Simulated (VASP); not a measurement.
Method: PBE GGA, VASP's PBE PAW potentials (set 64) (plane waves; VASP 6.6.1).

The input files of a VASP run:

**INCAR**
```
ALGO=Normal
EDIFF=1E-6
EDIFFG=-0.01
ENCUT=520
GGA=PE
IBRION=2
ISIF=3
ISMEAR=1
LASPH=.TRUE.
LCHARG=.FALSE.
LMAXMIX=6
LREAL=.FALSE.
LWAVE=.FALSE.
NELM=100
NSW=60
PREC=Accurate
SIGMA=0.1
SYSTEM=TaC
```

POSCAR:
```
TaC
1
    0.0000000000     2.2300000000     2.2300000000
    2.2300000000     0.0000000000     2.2300000000
    2.2300000000     2.2300000000     0.0000000000
Ta C
1 1
Direct
  0.0000000000   0.0000000000   0.0000000000
  0.5000000000   0.5000000000   0.5000000000
```

**KPOINTS**
```
Automatic mesh
0
Gamma
 13 13 13
0 0 0
```

POTCAR, in this order: Ta_pv C (PBE.64 set). Program: vasp_std.

Unless said otherwise, spin-orbit coupling is left out, though it shifts the bands of the heavy elements here.

Problem. Estimate the energy per atom (σ→0), volume per atom, band gap (on the k-mesh).

Solution. 
| Property | Result |
|---|---|
| energy per atom (σ→0) | -11.104 eV/atom |
| band gap (on the k-mesh) | none (metal, semimetal or under 0.01 eV) |
| volume per atom | 11.23 Å^3/atom |

**OSZICAR**
```
...
       N       E                     dE             d eps       ncg     rms          rms(c)
DAV:   1    -0.222566677280E+02   -0.67897E-01   -0.17192E+00  1863   0.184E+01    0.250E+00
DAV:   2    -0.222174554972E+02    0.39212E-01   -0.59288E-02  1887   0.317E+00    0.922E-01
DAV:   3    -0.222074787091E+02    0.99768E-02   -0.20596E-02  1974   0.164E+00    0.139E-01
DAV:   4    -0.222071278643E+02    0.35084E-03   -0.12703E-03  2231   0.427E-01    0.129E-01
DAV:   5    -0.222071787861E+02   -0.50922E-04   -0.10724E-04  2141   0.104E-01    0.137E-02
DAV:   6    -0.222071792931E+02   -0.50702E-06   -0.44350E-06  2104   0.238E-02
   3 F= -.22207179E+02 E0= -.22207023E+02  d E =-.350065E-02
```

The compound is TaC in the rock salt structure. This run relaxes it. Symmetry was kept, so distortions that lower it aren't found. The electron count is odd and the run is not spin-polarised, which forces a metal.
